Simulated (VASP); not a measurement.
Computed with PBE GGA, VASP's PBE PAW potentials (set 64) (plane waves; VASP).

The input files of a VASP run:

### KPOINTS
```
Automatic mesh
0
Gamma
6 6 1
0 0 0
```

### POSCAR
```
WSe2
1
    3.3225260597     0.0000000000     0.0000000000
   -1.6612630299     2.8773915850     0.0000000000
    0.0000000000     0.0000000000    25.1236665858
W Se
2 4
Direct
  0.6666670000   0.3333330000   0.1430084491
  0.3333330000   0.6666670000   0.8569915509
  0.3333330000   0.6666670000   0.2098720624
  0.6666670000   0.3333330000   0.7901279376
  0.6666670000   0.3333330000   0.9238371293
  0.3333330000   0.6666670000   0.0761628707
```

### INCAR
```
ALGO = Normal
EDIFF = 1E-6
ENCUT = 400
GGA = PE
ISMEAR = 0
LASPH = .TRUE.
LCHARG = .FALSE.
LMAXMIX = 6
LREAL = .FALSE.
LWAVE = .TRUE.
NELM = 100
PREC = Accurate
SIGMA = 0.05
SYSTEM = WSe2
```

POTCAR, in this order: W_sv Se (PBE.64 set). Program: vasp_std.

Output

OUTCAR:
```
 ion  position               nearest neighbor table
   1  0.667  0.333  0.143-   6 2.55   6 2.55   6 2.55   3 2.55   3 2.55   3 2.55
   2  0.333  0.667  0.857-   5 2.55   5 2.55   5 2.55   4 2.55   4 2.55   4 2.55
   3  0.333  0.667  0.210-   1 2.55   1 2.55   1 2.55
   4  0.667  0.333  0.790-   2 2.55   2 2.55   2 2.55
   5  0.667  0.333  0.924-   2 2.55   2 2.55   2 2.55
   6  0.333  0.667  0.076-   1 2.55   1 2.55   1 2.55
  LATTYP: Found a hexagonal cell.
 ALAT       =     3.3225260597
 C/A-ratio  =     7.5616161121
 Subroutine PRICEL returns:
 Original cell was already a primitive cell.
 Subroutine GETGRP returns: Found 12 space group operations
The static configuration has the point symmetry D_3d.
The dynamic configuration has the point symmetry D_3d.
 Subroutine INISYM returns: Found 12 space group operations
 Subroutine IBZKPT returns following result:
 Found      7 irreducible k-points:

 Following reciprocal coordinates:
            Coordinates               Weight
  0.000000  0.000000  0.000000      1.000000
  0.166667  0.000000  0.000000      6.000000
  0.333333  0.000000  0.000000      6.000000
  0.500000  0.000000  0.000000      3.000000
  0.166667  0.166667  0.000000      6.000000
  0.333333  0.166667  0.000000     12.000000
  0.333333  0.333333  0.000000      2.000000
   k-points           NKPTS =      7   k-points in BZ     NKDIM =      7   number of bands    NBANDS=     31
   number of dos      NEDOS =    301   number of ions     NIONS =      6
   total plane-waves  NPLWV =  96768
   dimension x,y,z NGX =    24 NGY =   24 NGZ =  168
   dimension x,y,z NGXF=    48 NGYF=   48 NGZF=  336
   ions per type =               2   4
   PREC   = accura    normal or accurate (medium, high low for compatibility)
   ISTART =      0    job   : 0-new  1-cont  2-samecut
   ICHARG =      2    charge: 1-file 2-atom 10-const
   ISPIN  =      1    spin polarized calculation?
   LNONCOLLINEAR =      F non collinear calculations
   LSORBIT =      F    spin-orbit coupling
   INIWAV =      1    electr: 0-lowe 1-rand  2-diag
   ENCUT  =  400.0 eV  29.40 Ry    5.42 a.u.   5.42  5.42 40.97*2*pi/ulx,y,z
   NELM   =    100;   NELMIN=  2; NELMDL= -5     # of ELM steps
   EDIFF  = 0.1E-05   stopping-criterion for ELM
   LREAL  =      F    real-space projection
   NLSPLINE    = F    spline interpolate recip. space projectors
   LMAXMIX     =    6 max onsite mixed and CHGCAR
   VOSKOWN=      0    Vosko Wilk Nusair interpolation
   EDIFFG = 0.1E-04   stopping-criterion for IOM
   NSW    =      0    number of steps for IOM
   NBLOCK =      1;   KBLOCK =      1    inner block; outer block
   IBRION =     -1    ionic relax: 0-MD 1-quasi-New 2-CG
   NFREE  =      0    steps in history (QN), initial steepest desc. (CG)
   ISIF   =      2    stress and relaxation
   ISYM   =      2    0-nonsym 1-usesym 2-fastsym
   TEIN   =    0.0    initial temperature
   TEBEG  =    0.0;   TEEND  =   0.0 temperature during run
   SMASS  =  -3.00    Nose mass-parameter (am)
   PSTRESS=    0.0 pullay stress
   NELECT =      52.0000    total number of electrons
   EFERMI =   0.00;   METHOD = LEGACY
   ISMEAR =     0;   SIGMA  =   0.05  broadening in eV -4-tet -1-fermi 0-gaus
   IALGO  =     38    algorithm
   LDIAG  =      T    sub-space diagonalisation (order eigenvalues)
   IMIX   =      4    mixing-type and parameters
     AMIX     =   0.40;   BMIX     =  1.00
     AMIX_MAG =   1.60;   BMIX_MAG =  1.00
     AMIN     =   0.10
   GGA     = PE    functional components
   VOSKOWN =     0    Vosko Wilk Nusair interpolation
   LHFCALC =     F    Hartree Fock is set to
   LHFONE  =     F    Hartree Fock one center treatment
   AEXX    =    0.0000 exact exchange contribution
   IVDW    =     0    specifies the selected vdW correction
   LEPSILON=     F    determine dielectric tensor
...
```

File OSZICAR:
```
       N       E                     dE             d eps       ncg     rms          rms(c)
DAV:   1     0.432491680017E+03    0.43249E+03   -0.24160E+04   522   0.119E+03
DAV:   2    -0.121508535888E+02   -0.44464E+03   -0.43591E+03   560   0.328E+02
DAV:   3    -0.441781818147E+02   -0.32027E+02   -0.31830E+02   541   0.853E+01
DAV:   4    -0.452630044898E+02   -0.10848E+01   -0.10826E+01   580   0.160E+01
DAV:   5    -0.452843346203E+02   -0.21330E-01   -0.21323E-01   536   0.234E+00    0.286E+01
DAV:   6    -0.436603219732E+02    0.16240E+01   -0.11771E+01   523   0.187E+01    0.102E+01
DAV:   7    -0.434164500467E+02    0.24387E+00   -0.49765E+00   500   0.908E+00    0.532E+00
DAV:   8    -0.432454937136E+02    0.17096E+00   -0.73566E-01   590   0.483E+00    0.109E+00
DAV:   9    -0.432465638173E+02   -0.10701E-02   -0.78652E-02   582   0.136E+00    0.779E-01
DAV:  10    -0.432440395542E+02    0.25243E-02   -0.19470E-02   567   0.869E-01    0.118E-01
DAV:  11    -0.432438107903E+02    0.22876E-03   -0.19160E-03   565   0.266E-01    0.122E-01
DAV:  12    -0.432437336619E+02    0.77128E-04   -0.20499E-04   533   0.691E-02    0.753E-02
DAV:  13    -0.432436921775E+02    0.41484E-04   -0.25608E-04   541   0.628E-02    0.189E-02
DAV:  14    -0.432437213001E+02   -0.29123E-04   -0.43681E-05   500   0.275E-02    0.313E-02
DAV:  15    -0.432437561635E+02   -0.34863E-04   -0.20141E-05   476   0.171E-02    0.135E-02
DAV:  16    -0.432437921956E+02   -0.36032E-04   -0.18708E-05   493   0.185E-02    0.112E-02
DAV:  17    -0.432438245233E+02   -0.32328E-04   -0.36796E-06   420   0.916E-03    0.437E-03
DAV:  18    -0.432438512644E+02   -0.26741E-04   -0.25532E-06   397   0.404E-03    0.209E-03
DAV:  19    -0.432438921315E+02   -0.40867E-04   -0.27026E-06   405   0.416E-03    0.333E-03
DAV:  20    -0.432439024086E+02   -0.10277E-04   -0.62647E-07   383   0.205E-03    0.148E-03
DAV:  21    -0.432439074600E+02   -0.50514E-05   -0.47916E-07   374   0.194E-03    0.201E-04
DAV:  22    -0.432439080921E+02   -0.63204E-06   -0.54054E-08   343   0.721E-04
   1 F= -.43243908E+02 E0= -.43243908E+02  d E =-.669898E-20
```

OUTCAR:
```
------------------------ aborting loop because EDIFF is reached ----------------------------------------
  FORCE on cell =-STRESS in cart. coord.  units (eV):
  Direction    XX          YY          ZZ          XY          YZ          ZX
  --------------------------------------------------------------------------------------
  Total        0.0019103      0.0019102      0.0979866     -0.0000000     -0.0000000      0.0000000
  in kB        0.0127424      0.0127424      0.6536224     -0.0000000     -0.0000000      0.0000000
  external PRESSURE =       0.2263690 kB  Pullay stress =       0.0000000 kB
  volume of cell :      240.19
      direct lattice vectors                 reciprocal lattice vectors
     3.322526060  0.000000000  0.000000000     0.300975818  0.173768493  0.000000000
    -1.661263030  2.877391585  0.000000000     0.000000000  0.347536986  0.000000000
     0.000000000  0.000000000 25.123666586     0.000000000  0.000000000  0.039803107
 POSITION                                       TOTAL-FORCE (eV/Angst)
 -----------------------------------------------------------------------------------
      1.66126      0.95913      3.59290         0.000000     -0.000000      0.015284
     -0.00000      1.91826     21.53077        -0.000000      0.000000     -0.015284
     -0.00000      1.91826      5.27276        -0.000000      0.000000      0.006800
      1.66126      0.95913     19.85091        -0.000000      0.000000     -0.006800
      1.66126      0.95913     23.21018        -0.000000      0.000000      0.009006
     -0.00000      1.91826      1.91349        -0.000000     -0.000000     -0.009006
 -----------------------------------------------------------------------------------
    total drift:                                0.000000      0.000000      0.000000
  FREE ENERGIE OF THE ION-ELECTRON SYSTEM (eV)
  ---------------------------------------------------
  free  energy   TOTEN  =       -43.2439080921 eV

  energy  without entropy=      -43.2439080921  energy(sigma->0) =      -43.24390809
```
(Selected blocks of OUTCAR.)

The cell holds a wide vacuum, so values per volume refer to the whole cell.

The cell is a sheet with vacuum, built from a database entry that may be metastable or hypothetical.
